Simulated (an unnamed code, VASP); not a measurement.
## Cross-check of SnGe between VASP and the unnamed code

Wanted: the spread between two codes on one cell, functional and k mesh. The cell is taken from a series of runs on this material, whose earlier steps may have relaxed, scaled, displaced or heated it; both programs get it as it stands.

Method: plane waves, with VASP 6.6.1 beside it; PBE0, in the unnamed code.

## 1. The starting structure

The cell holds 2 atoms: 1 Sn and 1 Ge. Cell: a = 4.302 Å, b = 4.302 Å, c = 24.700 Å, α = 90.0°, β = 90.0°, γ = 120.0°. Vacuum lies along c.

## 2. VASP: single point, PBE0

A single point takes one fixed geometry, so differences don't come from the geometry; what else differs is listed under the comparison.

Lines of VASP's logs that name or quote its potential files are left out.

The run reads the wave functions of an earlier VASP run, which isn't shown here.

File INCAR:

```
SYSTEM = SnGe
PREC = Accurate
ENCUT = 410
EDIFF = 1E-06
NELM = 100
ISMEAR = 0
SIGMA = 0.01
LREAL = .FALSE.
ALGO = Normal
LHFCALC = .TRUE.
AEXX = 0.25
GGA = PE
LASPH = .TRUE.
NBANDS = 20
PRECFOCK = Fast
LORBIT = 11
LWAVE = .FALSE.
LCHARG = .FALSE.
NCORE = 8
ISIF = 2
LDIPOL = .TRUE.
IDIPOL = 3
DIPOL = 0.5 0.5 0.5
LVHAR = .TRUE.
```

File POSCAR:

```
SnGe
1.0
    4.3015682182      0.0000000000      0.0000000000
   -2.1507841091      3.7252673530      0.0000000000
    0.0000000000      0.0000000000     24.7000000000
Sn Ge
1 1
Direct
    0.3333333333      0.6666666667      0.4848474510
    0.6666666667      0.3333333333      0.5151525490
```

File KPOINTS:

```
Automatic mesh
0
Gamma
3 3 1
0 0 0
```

Potentials, in the order of the species: Sn_d and Ge_d (PBE family, release 64).

Started as:

```bash
mpirun -np 8 vasp_std
```

Numbers of over 12 decimals in the logs are rounded to 6 here.

What it wrote:

```text
[banner, memory and clock lines left out]
running    8 mpi-ranks, on    1 nodes
 distrk:  each k-point on    8 cores,    1 groups
 distr:  one band on    8 cores,    1 groups

 POSCAR found type information on POSCAR SnGe
 POSCAR found :  2 types and       2 ions
|                                                                             |
|           W    W    AA    RRRRR   N    N  II  N    N   GGGG   !!!           |
|           W    W   A  A   R    R  NN   N  II  NN   N  G    G  !!!           |
|           W    W  A    A  R    R  N N  N  II  N N  N  G       !!!           |
|           W WW W  AAAAAA  RRRRR   N  N N  II  N  N N  G  GGG   !            |
|           WW  WW  A    A  R   R   N   NN  II  N   NN  G    G                |
|           W    W  A    A  R    R  N    N  II  N    N   GGGG   !!!           |
|                                                                             |
|     For optimal performance we recommend to set                             |
|       NCORE = 2 up to number-of-cores-per-socket                            |
|     NCORE specifies how many cores store one orbital (NPAR=cpu/NCORE).      |
|     This setting can greatly improve the performance of VASP for DFT.       |
|     The default, NCORE=1 might be grossly inefficient on modern             |
|     multi-core architectures or massively parallel machines. Do your        |
|     Unfortunately you need to use the default for GW and RPA                |
|     calculations (for HF NCORE is supported but not extensively tested      |
|     yet).                                                                   |
|                                                                             |

 LDA part: xc-table for (Slater+PW92), standard interpolation
 found WAVECAR, reading the header
 POSCAR, INCAR and KPOINTS ok, starting setup
 FFT: planning ... GRIDC
 FFT: planning ... GRID_SOFT
 FFT: planning ... GRID
 reading WAVECAR
 the WAVECAR file was read successfully
 initial charge from wavefunction
 entering main loop
       N       E                     dE             d eps       ncg     rms          rms(c)
DAV:   1    -0.927998435595E+01   -0.92800E+01   -0.77498E-01   160   0.134E+01    0.902E-01
DAV:   2    -0.928583025601E+01   -0.58459E-02   -0.43150E-02   136   0.257E+00    0.645E-01
DAV:   3    -0.928488143178E+01    0.94882E-03   -0.55476E-03   164   0.929E-01    0.432E-01
DAV:   4    -0.928460731221E+01    0.27412E-03   -0.60726E-04   156   0.325E-01    0.267E-01
DAV:   5    -0.928449757095E+01    0.10974E-03   -0.10770E-04   176   0.103E-01    0.163E-01
DAV:   6    -0.928445447275E+01    0.43098E-04   -0.32181E-05   148   0.444E-02    0.978E-02
DAV:   7    -0.928443865367E+01    0.15819E-04   -0.13181E-05   128   0.250E-02    0.587E-02
DAV:   8    -0.928443328688E+01    0.53668E-05   -0.47208E-06   128   0.142E-02    0.353E-02
DAV:   9    -0.928443218874E+01    0.10981E-05   -0.20246E-06   116   0.109E-02    0.212E-02
DAV:  10    -0.928443289700E+01   -0.70826E-06   -0.97270E-07   116   0.769E-03
   1 F= -.92844329E+01 E0= -.92844329E+01  d E =-.139731E-67
```

OUTCAR, selected parts (step 2):

```text
ion  position               nearest neighbor table
   1  0.333  0.667  0.485-   2 2.59   2 2.59   2 2.59
   2  0.667  0.333  0.515-   1 2.59   1 2.59   1 2.59

  LATTYP: Found a hexagonal cell.
 ALAT       =     4.3015682182
 C/A-ratio  =     5.7420918946

 Subroutine GETGRP returns: Found  6 space group operations
 (whereof  6 operations were pure point group operations)

The static configuration has the point symmetry C_3v.

 Found      3 irreducible k-points:

   k-points           NKPTS =      3   k-points in BZ     NKDIM =      9   number of bands    NBANDS=     20

   dimension x,y,z NGX =    28 NGY =   28 NGZ =  168
   dimension x,y,z NGXF=    56 NGYF=   56 NGZF=  336

   ENCUT  =  410.0 eV  30.13 Ry    5.49 a.u.   7.10  7.10 40.78*2*pi/ulx,y,z

   NELECT =      28.0000    total number of electrons

 k-points in reciprocal lattice and weights: Automatic mesh
   0.00000000  0.00000000  0.00000000       0.111
   0.33333333  0.00000000  0.00000000       0.667
   0.33333333  0.33333333  0.00000000       0.222

  exchange ACFDT corr.  =         0.00000000  see jH, gK, PRB 81, 115126

 dipolmoment           0.000000      0.000000      0.050686 electrons x Angstroem

 average (electrostatic) potential at core
       1-103.4767       2 -74.2035

 E-fermi :  -3.3795

 k-point     1 :       0.0000    0.0000    0.0000
  band No.  band energies     occupation
    ...
     10     -27.0329      2.00000
     11     -15.0786      2.00000
     12      -7.1232      2.00000
     13      -4.0246      2.00000
     14      -4.0246      2.00000
     15      -1.7308      0.00000
     16      -0.2264      0.00000
     17       1.2305      0.00000
     18       1.5125      0.00000
     19       1.5126      0.00000
    ...

 k-point     2 :       0.3333    0.0000    0.0000
  band No.  band energies     occupation
    ...
     10     -27.0154      2.00000
     11     -13.9080      2.00000
     12      -9.5659      2.00000
     13      -5.2820      2.00000
     14      -5.2467      2.00000
     15      -1.0641      0.00000
     16      -0.2922      0.00000
     17       1.8182      0.00000
     18       2.4977      0.00000
     19       2.7312      0.00000
    ...

 k-point     3 :       0.3333    0.3333    0.0000
  band No.  band energies     occupation
    ...
     10     -27.0071      2.00000
     11     -12.3860      2.00000
     12     -11.4691      2.00000
     13      -7.2156      2.00000
     14      -3.5018      2.00000
     15      -2.4365      0.00000
     16       1.6986      0.00000
     17       3.3765      0.00000
     18       3.6568      0.00000
     19       3.9806      0.00000
    ...

  Total        0.3917672      0.3917672     -0.1001252     -0.0000000      0.0000000     -0.0000000
  in kB        1.5858328      1.5858328     -0.4052964     -0.0000000      0.0000000     -0.0000000
  external PRESSURE =       0.9221231 kB  Pullay stress =       0.0000000 kB

  energy-cutoff  :      410.00
  volume of cell :      395.80
      direct lattice vectors                 reciprocal lattice vectors
     4.301568218  0.000000000  0.000000000     0.232473356  0.134218555  0.000000000
    -2.150784109  3.725267353  0.000000000     0.000000000  0.268437109  0.000000000
     0.000000000  0.000000000 24.700000000     0.000000000  0.000000000  0.040485830

 POSITION                                       TOTAL-FORCE (eV/Angst)
 -----------------------------------------------------------------------------------
     -0.00000      2.48351     11.97573         0.000000      0.000000     -0.009127
      2.15078      1.24176     12.72427        -0.000000     -0.000000      0.009127
 -----------------------------------------------------------------------------------
    total drift:                               -0.000006      0.000003     -0.001306

  FREE ENERGIE OF THE ION-ELECTRON SYSTEM (eV)
  ---------------------------------------------------
  free  energy   TOTEN  =        -9.2844328970 eV

  energy  without entropy=       -9.2844328970  energy(sigma->0) =       -9.28443290

 vacuum level on the upper side and lower side of the slab         1.631         1.058

 total charge
# of ion       s       p       d       tot
------------------------------------------
    1        1.191   1.177   9.984  12.352
    2        1.164   1.190   9.992  12.346
--------------------------------------------------
tot          2.356   2.367  19.976  24.698
```

The k-mesh is coarse for unscreened exact exchange, which converges slowly with it.

## 3. The unnamed code: single point, PBE0

The unnamed code runs on its PAW soft_1 files.

The same cell, functional and mesh now go to the unnamed code, which takes its cutoff from its data sets.

File input.yaml:

```yaml
crystal:
  lattice:
    - [4.3015682182, 0.0, 0.0]
    - [-2.1507841091, 3.725267353, 0.0]
    - [0.0, 0.0, 24.7]
  atoms:
    - { symbol: Sn, position: [0.3333333333, 0.6666666667, 0.484847451] }
    - { symbol: Ge, position: [0.6666666667, 0.3333333333, 0.515152549] }
  periodic: [true, true, false]
kpoints:
  mp_grid: { grid: [3, 3, 1] }
  band_path:
    path: [[0.0, 0.0, 0.0], [0.5, 0.0, 0.0], [0.3333333333, 0.3333333333, 0.0]]
    npoints: 1
hamiltonian:
  xc: pbe0
  pseudopotentials: { kind: paw, paw: { folder: soft_1 } }
scf:
  occupations: { method: fixed }
  n_extra_bands: 4
output:
  eigenvalues: true
  write_density: true
  write_potential: true
  elf: true
  volumetric_format: npy
```

Started as:

```bash
dft run input.yaml --threads 8 --pin off --max-ram 17510MiB --backend cpu --events-out ev --progress --plain --runs-dir out
```

What it wrote:

```text
scf.n_extra_bands = 4 over 14 filled bands (N_el = 28.0): the run solves 18 bands
Engine: dft, aarch64-unknown-linux-gnu
Pseudopotentials: kind: paw
Pseudopotential: Sn, paw, valence charge 14, recommended cutoff 420 eV (normal), soft_1/Sn.paw
Pseudopotential: Ge, paw, valence charge 14, recommended cutoff 420 eV (normal), soft_1/Ge.paw
Functional definition: PBE0
  parameter a = 0.25
  parameter kappa = 0.804
  parameter beta = 0.066725
  exchange = (1 - a)*pbe_x(kappa = kappa, mu = beta*pi^2/3) + a*exact_x
  correlation = pbe_c(beta = beta)
davidson cushion auto → on  (no smearing: the cushion is to keep the highest requested band from converging to the state above it; pin scf.eigensolver.cushion to override)
Crystal: 2 atoms, lattice volume = 395.805 Å³
Basis set: ecut = 420 eV, 7673 PW (Γ)
Bands: 18, of which v1, the nominal top of the filled ones, is band 14 counted from 1 (13 counted from 0)
Symmetry: 6 space group operations
Space group: P3m1 (ITA 156), of the structure as read, at distance tolerance 7.3e-5 Å
k-points: 3 of 9 (time reversal used)
Non-local potential: Sn, projectors of the file, l = 0: 2, l = 1: 2, l = 2: 2, l = 3: 1
Non-local potential: Ge, projectors of the file, l = 0: 2, l = 1: 2, l = 2: 3, l = 3: 1
PAW form: soft (Blöchl's): semilocal exchange-correlation on the pseudo side does not see the compensation charge
PAW frozen core: Sn, regenerated for the run's functional, and the local potential with it (the file was generated under x = pbe(κ = 0.804, μ = 0.219515), c = pbe(β = 0.066725))
PAW frozen core: Ge, regenerated for the run's functional, and the local potential with it (the file was generated under x = pbe(κ = 0.804, μ = 0.219515), c = pbe(β = 0.066725))
PAW one-centre angular grid: Sn, 590 points (default); XC on 64 Gauss nodes
PAW one-centre angular grid: Ge, 590 points (default); XC on 64 Gauss nodes
Initial density: superposition of atomic densities (neutral atoms: chi_scale 0, normalization atom)
Initial wavefunctions: pseudopotential atomic-orbital guess
Functional: x = pbe(κ = 0.804, μ = 0.219515), c = pbe(β = 0.066725), warm-up for x = 0.75 pbe(κ = 0.804, μ = 0.219515) + 0.25 exact, c = pbe(β = 0.066725)
iter 1 solved again at ethr=3.75e-3 eV; its pass at ethr=1.00e-1 eV (dr2=1.05e0 eV) is discarded
SCF iter   1: F=—  HF=-10318.060137 eV  |F-HF|=—  |Δ(HF+E_count)|=         —  Δρ=1.20e-2  dr2=1.09e0  ethr=3.75e-3  ⟨swp⟩=4.7  Hψ=305  notcnv=0
preconditioner: auto → none  [insulator: Δε(μ)=0.385 eV  Ē_g=8.086 eV  n_scr=30 (ndim 8)  ℏωp=5.3 eV  f_vac=0.777]
SCF iter   2: F=—  HF=-10318.070042 eV  |F-HF|=—  |Δ(HF+E_count)|=   9.90e-3  Δρ=1.06e-2  dr2=2.15e0  ethr=3.75e-3  ⟨swp⟩=4.7  Hψ=152  notcnv=0  defer=5
SCF iter   3: F=—  HF=-10317.891691 eV  |F-HF|=—  |Δ(HF+E_count)|=   1.78e-1  Δρ=6.17e-3  dr2=5.49e-1  ethr=3.75e-3  ⟨swp⟩=4.7  Hψ=146  notcnv=0  defer=2
SCF iter   4: F=—  HF=-10317.820285 eV  |F-HF|=—  |Δ(HF+E_count)|=   7.14e-2  Δρ=3.33e-3  dr2=1.29e-1  ethr=1.96e-3  ⟨swp⟩=2.7  Hψ=122  notcnv=0  defer=2
SCF iter   5: F=—  HF=-10317.803047 eV  |F-HF|=—  |Δ(HF+E_count)|=   1.72e-2  Δρ=1.36e-3  dr2=1.80e-2  ethr=4.59e-4  ⟨swp⟩=4.0  Hψ=136  notcnv=0  defer=4
iter 6 solved again at ethr=2.80e-6 eV; its pass at ethr=6.44e-5 eV (dr2=7.85e-4 eV) is discarded
SCF iter   6: F=—  HF=-10317.801170 eV  |F-HF|=—  |Δ(HF+E_count)|=   1.88e-3  Δρ=3.31e-4  dr2=7.18e-4  ethr=2.80e-6  ⟨swp⟩=4.7  Hψ=302  notcnv=0  defer=3
SCF iter   7: F=—  HF=-10317.800921 eV  |F-HF|=—  |Δ(HF+E_count)|=   2.49e-4  Δρ=1.23e-4  dr2=3.41e-5  ethr=2.57e-6  ⟨swp⟩=4.3  Hψ=160  notcnv=0  defer=1
SCF iter   8: F=—  HF=-10317.800922 eV  |F-HF|=—  |Δ(HF+E_count)|=   7.19e-7  Δρ=3.30e-5  dr2=5.25e-6  ethr=1.22e-7  ⟨swp⟩=4.3  Hψ=169  notcnv=0  defer=2
[...]
SCF 1 stopped early in 9 iterations: F = -10317.800921 eV  dr2 = 4.29e-7
  greatest PAW one-centre occupation: 0.998 electrons in one spin orbital (limit 2), on the Ge atom at site 1 (counted from 0), in its partial waves of l = 2
Initial density: handed on by an earlier stage of this run
Initial wavefunctions: those handed on with the density
Functional: x = 0.75 pbe(κ = 0.804, μ = 0.219515) + 0.25 exact, c = pbe(β = 0.066725)
Exchange kernel: α = 0.2500, full range, Wigner–Seitz truncation, v(0) = 7588.1485 eV·Å³, q-mesh 3×3×1, nearest image of the exchange supercell L = 12.90 Å, pair-density grid 20×20×108, without the augmentation charges, whose exchange is taken in its separable form by FFT convolution over the k-point mesh (sized by the pseudopotential files, 25×25×180 at the most)
Frozen-core exchange: fock
[...]
preconditioner: auto → none  [insulator: Δε(μ)=0.971 eV  Ē_g=9.066 eV  n_scr=30 (ndim 8)  ℏωp=5.2 eV  f_vac=0.792]
[...]
SCF iter   3: F=—  HF=-10321.915651 eV  |F-HF|=—  |Δ(HF+E_count)|=   1.08e-2  Δρ=4.79e-4  dr2=5.84e-4  ethr=1.53e-8  ⟨swp⟩=9.0  Hψ=306  notcnv=0  defer=3
SCF iter   4: F=—  HF=-10321.915578 eV  |F-HF|=—  |Δ(HF+E_count)|=   7.22e-5  Δρ=1.85e-4  dr2=3.66e-4  ethr=1.53e-8  ⟨swp⟩=8.0  Hψ=254  notcnv=0
SCF iter   5: F=—  HF=-10321.915525 eV  |F-HF|=—  |Δ(HF+E_count)|=   5.35e-5  Δρ=2.73e-5  dr2=1.02e-4  ethr=1.53e-8  ⟨swp⟩=6.7  Hψ=238  notcnv=0
SCF iter   6: F=—  HF=-10321.915928 eV  |F-HF|=—  |Δ(HF+E_count)|=   4.03e-4  Δρ=6.39e-5  dr2=2.44e-5  ethr=1.53e-8  ⟨swp⟩=6.0  Hψ=238  notcnv=0  defer=2
SCF iter   7: F=-10321.915948 eV  HF=-10321.915950 eV  |F-HF|=1.61e-6  |Δ(HF+E_count)|=   2.18e-5  Δρ=2.08e-5  dr2=3.16e-6  ethr=1.53e-8  ⟨swp⟩=4.7  Hψ=167  notcnv=0  defer=2
SCF 2 stopped early in 7 iterations: F = -10321.915948 eV  dr2 = 3.16e-6
hybrid outer 1: dexx = +1.373e-2 eV, tail = 6.65e-5 eV
Exchange kernel: α = 0.2500, full range, Wigner–Seitz truncation, v(0) = 7588.1485 eV·Å³, q-mesh 3×3×1, nearest image of the exchange supercell L = 12.90 Å, pair-density grid 20×20×108, without the augmentation charges, whose exchange is taken in its separable form by FFT convolution over the k-point mesh (sized by the pseudopotential files, 25×25×180 at the most)
Frozen-core exchange: fock
SCF iter   1: F=—  HF=-10321.915960 eV  |F-HF|=—  |Δ(HF+E_count)|=         —  Δρ=2.21e-5  dr2=2.71e-6  ethr=1.19e-6  ⟨swp⟩=5.3  Hψ=135  notcnv=0
preconditioner: auto → none  [insulator: Δε(μ)=0.973 eV  Ē_g=9.081 eV  n_scr=30 (ndim 8)  ℏωp=5.2 eV  f_vac=0.792]
SCF iter   2: F=—  HF=-10321.915962 eV  |F-HF|=—  |Δ(HF+E_count)|=   1.79e-6  Δρ=1.37e-5  dr2=2.83e-6  ethr=9.28e-9  ⟨swp⟩=6.0  Hψ=219  notcnv=0
iter 3 solved again at ethr=7.61e-10 eV; its pass at ethr=9.28e-9 eV (dr2=2.13e-7 eV) is discarded
SCF iter   3: F=—  HF=-10321.915962 eV  |F-HF|=—  |Δ(HF+E_count)|=   3.42e-7  Δρ=8.66e-6  dr2=2.17e-7  ethr=7.61e-10  ⟨swp⟩=3.0  Hψ=272  notcnv=0  defer=2
SCF iter   4: F=-10321.915962 eV  HF=-10321.915962 eV  |F-HF|=8.32e-9  |Δ(HF+E_count)|=   5.45e-8  Δρ=3.17e-6  dr2=2.14e-8  ethr=7.46e-10  ⟨swp⟩=5.3  Hψ=148  notcnv=0  defer=2
SCF 3 converged in 4 iterations: F = -10321.915962 eV  dr2 = 2.14e-8
hybrid outer 2: dexx = +1.139e-6 eV, tail = 8.22e-8 eV, Δε = 2.64e-3 eV (about 1.43e-4 eV left of the loop's levels)
NSCF: frozen V_eff on 3 k-points
WARN: The output density's exchange-correlation potential varies sharply where the density is thin. Do not read a vacuum level from v_tot or v_xc, or from such a field of the output density. On a cell that repeats whose density bears no net charge and no dipole along the vacuum's axis use v_es (v_loc + v_h of the components); under efield.dipole_correction with no amplitude use v_es + v_field, which holds any externa [...]
hybrid SCF converged: 2 outer / 11 inner (+9 warm-up), last move |dexx| = 1.14e-6 eV, tail = 8.22e-8 eV
Stability not checked: this state was not tested for a lower state beside it, because the functional holds exact exchange (a hybrid, or Hartree-Fock), whose exchange loop this test does not read (fock_operator; see scf.lower_state_search)
Free energy (F): -10321.915962 eV
Frozen-core exchange: fock
Harris-Foulkes:  -10321.915962 eV  (|F-HF|=8.32e-9)
Internal energy: -10321.915962 eV  (E = F + TS)
E sigma→0 (E₀):  -10321.915962 eV
Fermi energy:    -4.817822 eV
--- Per-component energies (eV) ---
  E_band       = -685.698855
  E_kinetic    = 258.330777
  E_local      = -27587.560106  (includes V_loc(G=0)·N_el)
  E_nonlocal   = 358.516540
  E_hartree    = 13559.169927
  E_xc         = -150.531668
  E_vxc        = -110.278388  (∫ρ·V_xc dr)
  E_exx        = -101.969954  (= α·E_x^exact, valence–valence)
  E_paw        = -6328.684036  (= ΣΔE_a)
  E_vpaw       = -519.103792  (= ΣTr[D̂ρ^β])
  E_aug_tail   = 0.000318  (compensation charges beyond the density's cutoff)
  E_ewald      = 9670.943134
  E_core_change = -0.130894  (= ΣΔE_core)
  E_smearing   = -0.000000  (= −TS)
  E_closure    = -0.000000  (closes the sum)
  Σ components = -10321.915962   (vs F -10321.915962, Δ=1.82e-12)
--- Band table (eV) ---
  k-point 0: bands = [... 10 lower, -16.4394, -8.5131, -5.3530, -5.3530, -3.1171, -1.5884, -0.0982, 0.1266]
  k-point 1: bands = [... 10 lower, -15.2669, -10.9277, -6.6197, -6.5878, -2.4554, -1.6684, 0.4363, 1.1689]
  k-point 2: bands = [... 10 lower, -13.7424, -12.8409, -8.5579, -4.8178, -3.8454, 0.3281, 2.0088, 2.2773]
  the weakly bound empty levels are not read free of the cell's end (exact_exchange)
```

The job ended after 14 s (8 threads of Arm Neoverse V2, shared host; peak memory 0.98 GiB).

## 4. Differences

Known differences besides the potentials themselves: exact exchange at q = 0 is treated differently, which shows on coarse meshes; VASP keeps PBE cores, the unnamed code makes them for the functional; fixed occupations in the unnamed code, narrow Gaussian smearing in VASP; the unnamed code cuts the interaction across the vacuum, VASP repeats the sheet with a dipole correction (LDIPOL); the cutoff is 420 eV in the unnamed code and 410 eV in VASP; VASP takes a coarser grid for exact exchange (PRECFOCK = Fast). Total energies have different zeros and are not compared.

Both answers:

```csv
quantity,unnamed code,VASP,difference
gap on the k mesh (eV),0.972,1.065,-0.093
```

A gap on the mesh is an upper bound, since the band edges may lie between its points. Where the cell holds vacuum, a pressure given here is an average over it and none of the material.

## 5. What came out

| Item | Value |
| --- | --- |
| difference in gap on the k mesh (single point, PBE0) | -0.093 eV |

In words: The difference in gap on the k mesh is -0.093 eV (single point, PBE0), beyond the 0.08 eV picked in this series as the mark of a large difference. What causes the difference of the single point, PBE0 pair stays open here. How closely two codes agree says nothing of how well the functional describes the real material.

[Lines on the potential files, build, host, timing and source positions are cut from VASP's logs without a mark.]

[Logs are printed without paths, hosts, clocks, repeated set-up lines and the standing remarks that a program may print on its own settings, such as how far it seeks lower states.]

[Hosts, paths, dates, database ids (printed as entryN), source tags and the programs' standing remarks are cut or masked in the printed files.]

[VASP runs that did not converge can be left out without a line of their own.]
